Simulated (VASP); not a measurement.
OSZICAR of a VASP run on InAgTe$_{2}$ (space group I-42d):

### OSZICAR
```
       N       E                     dE             d eps       ncg     rms          rms(c)
DAV:   1     0.358172200121E+03    0.35817E+03   -0.27128E+04  2580   0.135E+03
DAV:   2    -0.146711037280E+03   -0.50488E+03   -0.49084E+03  2776   0.344E+02
DAV:   3    -0.205339783960E+03   -0.58629E+02   -0.57777E+02  3097   0.139E+02
DAV:   4    -0.208099564012E+03   -0.27598E+01   -0.27456E+01  3045   0.309E+01
DAV:   5    -0.208247407850E+03   -0.14784E+00   -0.14778E+00  4207   0.711E+00    0.126E+01
DAV:   6    -0.197982732742E+03    0.10265E+02   -0.11638E+01  2745   0.388E+01    0.992E+00
DAV:   7    -0.193095504273E+03    0.48872E+01   -0.17085E+00  2700   0.915E+00    0.668E+00
DAV:   8    -0.192611276097E+03    0.48423E+00   -0.10432E+00  2794   0.704E+00    0.257E+00
DAV:   9    -0.191300207880E+03    0.13111E+01   -0.18602E+00  2650   0.767E+00    0.111E+00
DAV:  10    -0.192227373970E+03   -0.92717E+00   -0.36417E-01  2612   0.348E+00    0.457E-01
DAV:  11    -0.192471487290E+03   -0.24411E+00   -0.10719E-01  2795   0.165E+00    0.457E-01
DAV:  12    -0.192521496646E+03   -0.50009E-01   -0.53392E-02  2685   0.123E+00    0.459E-01
DAV:  13    -0.192528084335E+03   -0.65877E-02   -0.91754E-03  2758   0.638E-01    0.201E-01
DAV:  14    -0.192530270996E+03   -0.21867E-02   -0.19778E-02  2633   0.632E-01    0.150E-01
DAV:  15    -0.192531370292E+03   -0.10993E-02   -0.15727E-03  2783   0.276E-01    0.167E-01
DAV:  16    -0.192530906780E+03    0.46351E-03   -0.64652E-05  3678   0.407E-02    0.181E-01
DAV:  17    -0.192533485745E+03   -0.25790E-02   -0.73551E-03  2624   0.451E-01    0.118E-01
DAV:  18    -0.192533226200E+03    0.25955E-03   -0.72623E-04  3405   0.152E-01    0.787E-02
DAV:  19    -0.192534035524E+03   -0.80932E-03   -0.44263E-04  2670   0.109E-01    0.413E-02
DAV:  20    -0.192534081647E+03   -0.46123E-04   -0.26091E-05  3732   0.291E-02    0.404E-02
DAV:  21    -0.192534175585E+03   -0.93938E-04   -0.30627E-05  2652   0.293E-02    0.362E-02
DAV:  22    -0.192534196372E+03   -0.20787E-04   -0.27554E-05  2780   0.314E-02    0.232E-02
DAV:  23    -0.192534200044E+03   -0.36717E-05   -0.29588E-06  2734   0.114E-02    0.222E-02
DAV:  24    -0.192534199578E+03    0.46627E-06   -0.42693E-07  2721   0.397E-03    0.214E-02
DAV:  25    -0.192534199081E+03    0.49644E-06   -0.17178E-07  1765   0.248E-03    0.192E-02
DAV:  26    -0.192534199410E+03   -0.32921E-06   -0.47737E-07  2303   0.373E-03    0.167E-02
DAV:  27    -0.192534199457E+03   -0.46919E-07   -0.33586E-08  1443   0.147E-03
   1 F= -.19253420E+03 E0= -.19253420E+03  d E =0.000000E+00
       N       E                     dE             ncg
       N       E                     dE             ncg
```

Problem. Which electronic solver shows in the log?

Solution. It is blocked Davidson (ALGO = Normal, or the opening steps of other solvers). The INCAR had ALGO = Normal.

Problem. Can the final energy be trusted as converged?

Solution. The calculation finished and met its thresholds. It stopped with EDIFF = 1E-7, NELM = 100 (r2SCAN meta-GGA, plane waves, VASP's PBE PAW potentials (set 64)).

The structure comes from a computed database's InAgTe2 entry (I-42d); how it stands against other phases isn't given here. It was relaxed first.
